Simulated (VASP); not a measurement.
# From one sheet to two: 1T-ZrSe2 monolayer, part 4 of 5

Aim: relax 1T-ZrSe2 monolayer, place its levels against the vacuum, then find how two sheets stack and bind.

VASP 6.6.1, plane waves and PAW; the level of theory is named at each step.

So far. Step 10 (A rigid stacking): Energy at zero smearing: -41.07899 eV.

## 11. A rigid stacking

Level of this step: PBE with D3(BJ); plane waves and PAW (Zr_sv, Se) (VASP).

Contents of INCAR:

```
SYSTEM = ZrSe2
PREC = Normal
ENCUT = 350
EDIFF = 1E-05
NELM = 120
ISMEAR = 0
SIGMA = 0.03
LREAL = .FALSE.
ALGO = Fast
GGA = PE
IVDW = 12
NBANDS = 30
LASPH = .TRUE.
LORBIT = 11
LWAVE = .FALSE.
LCHARG = .FALSE.
KPAR = 4
IDIPOL = 3
LDIPOL = .TRUE.
DIPOL = 0.5 0.5 0.5
```

Contents of POSCAR:

```
ZrSe2
1.0
    3.7511859214      0.0000000000      0.0000000000
   -1.8755929607      3.2486223022      0.0000000000
    0.0000000000      0.0000000000     26.4882414904
Zr Se
2 4
Direct
    0.0000000000      0.0000000000      0.3811902900
    0.0000000000      0.0000000000      0.6188097100
    0.3333333300      0.6666666700      0.3208971000
    0.6666666700      0.3333333300      0.4414834700
    0.6666666700      0.3333333300      0.5585165300
    0.3333333300      0.6666666700      0.6791029000
```

Contents of KPOINTS:

```
Automatic mesh
0
Gamma
9 9 1
0 0 0
```

Potentials, in the order of the species: Zr_sv and Se (PBE family, release 64).

Run with:

```
mpirun -np 4 vasp_std
```

What it wrote:

```text
[... set-up lines as in an earlier step ...]
 entering main loop
       N       E                     dE             d eps       ncg     rms          rms(c)
DAV:   1     0.335823540461E+03    0.33582E+03   -0.18115E+04   880   0.975E+02
DAV:   2    -0.516268895114E+01   -0.34099E+03   -0.33242E+03   970   0.272E+02
DAV:   3    -0.398740502941E+02   -0.34711E+02   -0.34134E+02  1090   0.747E+01
DAV:   4    -0.421060987932E+02   -0.22320E+01   -0.22261E+01  1156   0.168E+01
[...]
RMM:  23    -0.390172184535E+02   -0.36493E-04   -0.11440E-04  1032   0.530E-02    0.526E-02
RMM:  24    -0.390172314525E+02   -0.12999E-04   -0.24525E-05   663   0.263E-02    0.263E-02
RMM:  25    -0.390172359309E+02   -0.44784E-05   -0.60629E-06   543   0.156E-02
   1 F= -.40972588E+02 E0= -.40972588E+02  d E =-.631742E-07
```

The job ended after 45 s (4 MPI ranks of Intel Xeon Platinum 8259CL at 2.50GHz (Skylake/Cascade Lake), shared host; peak memory 0.91 GiB).

Parts of OUTCAR (step 11):

```text
 Edisp (eV)   -1.95535

  Total      -0.38070    -0.38070     0.64445     0.00000    -0.00000     0.00000
  in kB      -1.88960    -1.88960     3.19875     0.00000    -0.00000     0.00000
  external pressure =       -0.19 kB  Pullay stress =        0.00 kB

 POSITION                                       TOTAL-FORCE (eV/Angst)
 -----------------------------------------------------------------------------------
      0.00000      0.00000     10.09706        -0.000000      0.000000      0.059703
      0.00000      0.00000     16.39118        -0.000000      0.000000     -0.059703
     -0.00000      2.16575      8.50000        -0.000000     -0.000000     -0.015695
      1.87559      1.08287     11.69412         0.000000      0.000000     -0.354455
      1.87559      1.08287     14.79412         0.000000     -0.000000      0.354455
     -0.00000      2.16575     17.98824        -0.000000     -0.000000      0.015695
 -----------------------------------------------------------------------------------
    total drift:                               -0.000001      0.000000     -0.000000

  FREE ENERGIE OF THE ION-ELECTRON SYSTEM (eV)
  ---------------------------------------------------
  free  energy   TOTEN  =       -40.9725881944 eV

  energy  without entropy=      -40.9725881312  energy(sigma->0) =      -40.97258816

[... 2 parts as in an earlier step ...]

[... 1 further part left out ...]
[key lines of the parts left out:]
E-fermi :  -0.7063
```

Energy at zero smearing: -40.97259 eV.

## 12. A rigid stacking

INCAR is that of step 11.

Contents of POSCAR:

```
ZrSe2
1.0
    3.7511859214      0.0000000000      0.0000000000
   -1.8755929607      3.2486223022      0.0000000000
    0.0000000000      0.0000000000     26.4882414904
Zr Se
2 4
Direct
    0.0000000000      0.0000000000      0.3811902900
    0.3333333300      0.6666666700      0.6188097100
    0.3333333300      0.6666666700      0.3208971000
    0.6666666700      0.3333333300      0.4414834700
    0.0000000000      1.0000000000      0.5585165300
    0.6666666700      0.3333333300      0.6791029000
```

KPOINTS is that of step 11.

Run with:

```
mpirun -np 4 vasp_std
```

What it wrote:

```text
[... set-up lines as in an earlier step ...]
 entering main loop
       N       E                     dE             d eps       ncg     rms          rms(c)
DAV:   1     0.336405333595E+03    0.33641E+03   -0.18133E+04   880   0.976E+02
DAV:   2    -0.466088558701E+01   -0.34107E+03   -0.33234E+03   968   0.270E+02
DAV:   3    -0.396009744172E+02   -0.34940E+02   -0.34575E+02  1056   0.754E+01
DAV:   4    -0.422782878827E+02   -0.26773E+01   -0.26713E+01  1210   0.172E+01
[...]
RMM:  18    -0.391336131949E+02   -0.91806E-04   -0.34045E-04  1112   0.649E-02    0.149E-02
RMM:  19    -0.391336983957E+02   -0.85201E-04   -0.20697E-04  1049   0.539E-02    0.402E-02
RMM:  20    -0.391336965713E+02    0.18245E-05   -0.52629E-05   834   0.310E-02
   1 F= -.41094538E+02 E0= -.41094538E+02  d E =-.903950E-13
```

Wall time 33 s (4 MPI ranks); peak memory 0.91 GiB.

Parts of OUTCAR (step 12):

```text
 Edisp (eV)   -1.96084

  Total      -0.29821    -0.29821    -0.53367     0.00000     0.00000     0.00000
  in kB      -1.48019    -1.48019    -2.64889     0.00000     0.00000     0.00000
  external pressure =       -1.87 kB  Pullay stress =        0.00 kB

 POSITION                                       TOTAL-FORCE (eV/Angst)
 -----------------------------------------------------------------------------------
      0.00000      0.00000     10.09706         0.000000      0.000000      0.027533
     -0.00000      2.16575     16.39118        -0.000000     -0.000000     -0.042282
     -0.00000      2.16575      8.50000         0.000000      0.000000      0.009253
      1.87559      1.08287     11.69412        -0.000000      0.000000      0.023663
      0.00000      0.00000     14.79412         0.000000      0.000000     -0.016295
      1.87559      1.08287     17.98824         0.000000      0.000000     -0.001871
 -----------------------------------------------------------------------------------
    total drift:                                0.000027     -0.000013     -0.000048

  FREE ENERGIE OF THE ION-ELECTRON SYSTEM (eV)
  ---------------------------------------------------
  free  energy   TOTEN  =       -41.0945383183 eV

  energy  without entropy=      -41.0945383183  energy(sigma->0) =      -41.09453832

[... 2 parts as in an earlier step ...]

[... 1 further part left out ...]
[key lines of the parts left out:]
E-fermi :  -0.6502
```

Energy at zero smearing: -41.09454 eV.

## 13. Relaxing the bilayer

The lowest stacking relaxes at the monolayer's lattice.

Changes to INCAR since step 12:

```diff
@@ -3,3 +3,3 @@
 ENCUT = 350
-EDIFF = 1E-05
+EDIFF = 1E-06
 NELM = 120
@@ -17,2 +17,8 @@
 KPAR = 4
+IBRION = 2
+NSW = 50
+ISIF = 2
+EDIFFG = -0.015
+POTIM = 0.4
+MAXMIX = 40
 IDIPOL = 3
```

Contents of POSCAR:

```
ZrSe2
1.0
    3.7511859214      0.0000000000      0.0000000000
   -1.8755929607      3.2486223022      0.0000000000
    0.0000000000      0.0000000000     26.4882414904
Zr Se
2 4
Direct
    0.0000000000      0.0000000000      0.3811902900
    0.0000000000      0.0000000000      0.6188097100
    0.3333333300      0.6666666700      0.3208971000
    0.6666666700      0.3333333300      0.4414834700
    0.3333333300      0.6666666700      0.5585165300
    0.6666666700      0.3333333300      0.6791029000
```

KPOINTS is that of step 12.

Run with:

```
mpirun -np 4 vasp_std
```

What it wrote:

```text
[... set-up lines as in an earlier step ...]
 entering main loop
       N       E                     dE             d eps       ncg     rms          rms(c)
[... 5 cycles as in an earlier step ...]
RMM:   6    -0.391142439757E+02    0.32245E+01   -0.10476E+01   834   0.123E+01    0.785E+00
RMM:   7    -0.392081852550E+02   -0.93941E-01   -0.41173E+00   954   0.675E+00    0.258E+00
RMM:   8    -0.391968000123E+02    0.11385E-01   -0.10823E+00   869   0.454E+00    0.161E+00
RMM:   9    -0.391444445680E+02    0.52355E-01   -0.45813E-01   939   0.294E+00    0.755E-01
RMM:  10    -0.391467233890E+02   -0.22788E-02   -0.10514E-01  1032   0.130E+00    0.393E-01
RMM:  11    -0.391483818550E+02   -0.16585E-02   -0.38551E-02  1083   0.666E-01    0.328E-01
RMM:  12    -0.391498151829E+02   -0.14333E-02   -0.25323E-02   964   0.749E-01    0.352E-01
RMM:  13    -0.391489903849E+02    0.82480E-03   -0.10108E-02   948   0.453E-01    0.652E-02
RMM:  14    -0.391495120299E+02   -0.52165E-03   -0.53521E-03  1104   0.212E-01    0.734E-02
RMM:  15    -0.391497009403E+02   -0.18891E-03   -0.16059E-03  1099   0.135E-01    0.630E-02
RMM:  16    -0.391504279735E+02   -0.72703E-03   -0.27573E-03  1009   0.249E-01    0.196E-01
RMM:  17    -0.391502324979E+02    0.19548E-03   -0.41528E-04   968   0.112E-01    0.152E-01
RMM:  18    -0.391500740109E+02    0.15849E-03   -0.10031E-03  1022   0.113E-01    0.667E-02
RMM:  19    -0.391500989011E+02   -0.24890E-04   -0.24138E-04  1115   0.537E-02    0.518E-02
RMM:  20    -0.391501167943E+02   -0.17893E-04   -0.14498E-04  1110   0.443E-02    0.418E-02
RMM:  21    -0.391501612738E+02   -0.44480E-04   -0.81137E-05  1079   0.344E-02    0.254E-02
RMM:  22    -0.391501964539E+02   -0.35180E-04   -0.53124E-05  1094   0.289E-02    0.349E-02
RMM:  23    -0.391501981600E+02   -0.17060E-05   -0.13632E-05   854   0.170E-02    0.282E-02
RMM:  24    -0.391501997988E+02   -0.16388E-05   -0.72180E-05  1069   0.329E-02    0.998E-03
RMM:  25    -0.391502042314E+02   -0.44326E-05   -0.68908E-06   741   0.115E-02    0.116E-02
RMM:  26    -0.391502100083E+02   -0.57769E-05   -0.22187E-06   567   0.624E-03    0.955E-03
WARNING in EDDRMM: call to ZHEGV failed, returncode =   6  3     10
RMM:  27    -0.391502134137E+02   -0.34055E-05   -0.28604E-06   552   0.609E-03    0.620E-03
RMM:  28    -0.391502140155E+02   -0.60181E-06   -0.72212E-07   477   0.400E-03
   1 F= -.41111633E+02 E0= -.41111633E+02  d E =-.411116E+02
 curvature:   0.00 expect dE= 0.000E+00 dE for cont linesearch  0.000E+00
 trial: gam= 0.00000 g(F)=  0.423E-03 g(S)=  0.000E+00 ort = 0.000E+00 (trialstep = 0.100E+01)
 search vector abs. value=  0.423E-03
 bond charge predicted
       N       E                     dE             d eps       ncg     rms          rms(c)
DAV:   1    -0.391501260834E+02    0.87330E-04   -0.37049E-02   822   0.130E+00    0.506E-02
RMM:   2    -0.391502692293E+02   -0.14315E-03   -0.16836E-03   799   0.226E-01    0.793E-02
RMM:   3    -0.391502408965E+02    0.28333E-04   -0.61977E-04   760   0.123E-01    0.305E-02
RMM:   4    -0.391502101368E+02    0.30760E-04   -0.80052E-05   758   0.560E-02    0.126E-02
RMM:   5    -0.391502379110E+02   -0.27774E-04   -0.38335E-05   898   0.239E-02    0.143E-02
RMM:   6    -0.391502397020E+02   -0.17910E-05   -0.13888E-05   932   0.158E-02    0.146E-02
RMM:   7    -0.391502421378E+02   -0.24358E-05   -0.31115E-06   598   0.815E-03    0.113E-02
RMM:   8    -0.391502425343E+02   -0.39644E-06   -0.13483E-06   464   0.508E-03
   2 F= -.41112018E+02 E0= -.41112018E+02  d E =-.385696E-03
[... from here on, the cycles between the ionic steps are left out ...]
   3 F= -.41112733E+02 E0= -.41112733E+02  d E =-.110053E-02
   4 F= -.41112195E+02 E0= -.41112195E+02  d E =-.562618E-03
   5 F= -.41112844E+02 E0= -.41112844E+02  d E =-.121110E-02
   6 F= -.41113108E+02 E0= -.41113108E+02  d E =-.264451E-03
   7 F= -.41113833E+02 E0= -.41113833E+02  d E =-.988967E-03
   8 F= -.41114935E+02 E0= -.41114935E+02  d E =-.209075E-02
[...]
WARNING in EDDRMM: call to ZHEGV failed, returncode =   6  3     17
[...]
WARNING in EDDRMM: call to ZHEGV failed, returncode =   6  3     11
   9 F= -.41115739E+02 E0= -.41115739E+02  d E =-.289553E-02
  10 F= -.41116166E+02 E0= -.41116166E+02  d E =-.426765E-03
  11 F= -.41116765E+02 E0= -.41116765E+02  d E =-.102569E-02
[...]
WARNING in EDDRMM: call to ZHEGV failed, returncode =   6  3     11
  12 F= -.41117925E+02 E0= -.41117925E+02  d E =-.218549E-02
[...]
WARNING in EDDRMM: call to ZHEGV failed, returncode =   8  4     15
  13 F= -.41119853E+02 E0= -.41119853E+02  d E =-.411374E-02
[...]
WARNING in EDDRMM: call to ZHEGV failed, returncode =   6  3     12
  14 F= -.41122972E+02 E0= -.41122972E+02  d E =-.723249E-02
  15 F= -.41125547E+02 E0= -.41125547E+02  d E =-.980784E-02
  16 F= -.41125542E+02 E0= -.41125542E+02  d E =-.980314E-02
 curvature: -29.81 expect dE=-0.648E-02 dE for cont linesearch -0.202E-04
 ZBRENT: accuracy reached
 trial: gam=-0.17916 g(F)=  0.217E-03 g(S)=  0.000E+00 ort = 0.136E-03 (trialstep = 0.142E+01)
 search vector abs. value=  0.105E-02
 bond charge predicted
       N       E                     dE             d eps       ncg     rms          rms(c)
DAV:   1    -0.391169278573E+02   -0.10877E-02   -0.84786E-02   720   0.156E+00    0.107E-01
RMM:   2    -0.391173070415E+02   -0.37918E-03   -0.46248E-03   795   0.303E-01    0.977E-02
RMM:   3    -0.391173760663E+02   -0.69025E-04   -0.60821E-04   866   0.115E-01    0.601E-02
RMM:   4    -0.391172243830E+02    0.15168E-03   -0.44007E-04   851   0.670E-02    0.267E-02
RMM:   5    -0.391172247685E+02   -0.38554E-06   -0.17575E-04   952   0.364E-02    0.132E-02
RMM:   6    -0.391172141130E+02    0.10655E-04   -0.21895E-05   802   0.190E-02    0.282E-02
RMM:   7    -0.391172174266E+02   -0.33135E-05   -0.12271E-05   817   0.142E-02    0.185E-02
RMM:   8    -0.391172235287E+02   -0.61022E-05   -0.33510E-05   852   0.143E-02    0.169E-02
RMM:   9    -0.391172341521E+02   -0.10623E-04   -0.46551E-06   608   0.104E-02    0.126E-02
RMM:  10    -0.391172373076E+02   -0.31555E-05   -0.20766E-06   496   0.583E-03    0.108E-02
RMM:  11    -0.391172370710E+02    0.23660E-06   -0.70712E-07   471   0.394E-03
  17 F= -.41125673E+02 E0= -.41125673E+02  d E =-.130401E-03
 trial-energy change:   -0.000130  1 .order   -0.000134   -0.000274    0.000006
 step:   1.3881(harm=  1.3881)  dis= 0.00478  next Energy=   -41.125676 (dE=-0.134E-03)
 reached required accuracy - stopping structural energy minimisation
```

Run time: 5.1 min. Hardware: 4 MPI ranks; peak memory 0.98 GiB; 18 min of CPU time.

Parts of OUTCAR (step 13):

```text
   NELECT =      48.0000    total number of electrons

 Edisp (eV)   -2.00970

 E-fermi :  -0.6686

 k-point     1 :       0.0000    0.0000    0.0000
  band No.  band energies     occupation
    ...
     20      -1.4230      2.00000
     21      -0.9440      2.00000
     22      -0.9440      2.00000
     23      -0.8159      2.00000
     24      -0.8159      2.00000
     25       0.2402      0.00000
     26       0.2402      0.00000
     27       0.2594      0.00000
     28       0.2594      0.00000
     29       0.6831      0.00000
    ...

 Edisp (eV)   -2.00844

  Total      -0.34507    -0.34507    -0.32295     0.00000    -0.00000    -0.00000
  in kB      -1.71276    -1.71276    -1.60299     0.00000    -0.00000    -0.00000
  external pressure =       -1.68 kB  Pullay stress =        0.00 kB

 POSITION                                       TOTAL-FORCE (eV/Angst)
 -----------------------------------------------------------------------------------
      0.00000      0.00000     10.21675        -0.000000      0.000000     -0.001025
      0.00000      0.00000     16.27149        -0.000000     -0.000000      0.001025
     -0.00000      2.16575      8.61787        -0.000000     -0.000000      0.011309
      1.87559      1.08287     11.81130        -0.000000      0.000000     -0.007985
     -0.00000      2.16575     14.67694         0.000000     -0.000000      0.007985
      1.87559      1.08287     17.87037         0.000000      0.000000     -0.011309
 -----------------------------------------------------------------------------------
    total drift:                                0.000000     -0.000000     -0.000000

  FREE ENERGIE OF THE ION-ELECTRON SYSTEM (eV)
  ---------------------------------------------------
  free  energy   TOTEN  =       -41.1256728567 eV

  energy  without entropy=      -41.1256728567  energy(sigma->0) =      -41.12567286

 vacuum level on the upper side and lower side of the slab         4.654         4.654

[... 10 parts as in an earlier step ...]

[... 9 further parts left out ...]
```

The steps of the relaxation:

```tsv
step	energy less that of the first step (eV)	largest force (eV/Å)
1	0.0000	0.0554
2	-0.0004	0.0487
3	-0.0011	0.0669
4	-0.0006	0.1701
5	-0.0012	0.0989
6	-0.0015	0.0963
7	-0.0022	0.0916
8	-0.0033	0.0847
9	-0.0041	0.1244
10	-0.0045	0.1252
11	-0.0051	0.1208
12	-0.0063	0.1093
13	-0.0082	0.1145
14	-0.0113	0.0849
15	-0.0139	0.0353
16	-0.0139	0.0379
17	-0.0140	0.0113
```

The atoms that moved most (Å):

```tsv
atom	dx	dy	dz	length
Zr2	0.000	0.000	-0.120	0.120
Zr1	0.000	0.000	0.120	0.120
Se3	0.000	0.000	0.118	0.118
Se6	0.000	0.000	-0.118	0.118
Se4	0.000	0.000	0.117	0.117
Se5	0.000	0.000	-0.117	0.117
```

The relaxed structure:

```xyz
6
Lattice="3.7512 0.0000 0.0000 -1.8756 3.2486 0.0000 0.0000 0.0000 26.4882" Properties=species:S:1:pos:R:3
Zr    0.0000    0.0000   10.2168
Zr    0.0000    0.0000   16.2715
Se    0.0000    2.1657    8.6179
Se    1.8756    1.0829   11.8113
Se    0.0000    2.1657   14.6769
Se    1.8756    1.0829   17.8704
```

Numbers from this step:

```
electronic cycles              : 209
free energy (TOTEN)            : -41.13 eV
Fermi energy                   : -0.6686 eV
dipole moment                  : 0, 0, 0 e·Å
gap on the k-mesh              : 0.3022 eV
least direct gap on the k-mesh : 1.056 eV
```

The run ended after 17 ionic steps, 0.014 eV below its first step, once the forces on the free atoms met EDIFFG = -0.015.

[end of part 4 of 5]

[Lines on the potential files, build, host, timing and source positions are cut from VASP's logs without a mark.]

[Logs are printed without paths, hosts, clocks, repeated set-up lines and the standing remarks that a program may print on its own settings, such as how far it seeks lower states.]

[Hosts, paths, dates, database ids (printed as entryN), source tags and the programs' standing remarks are cut or masked in the printed files.]

[Runs that stopped without an error message from VASP are left out.]

[In band tables of VASP the shares of atoms and orbitals are scaled to a sum of 1 inside the atoms' spheres.]
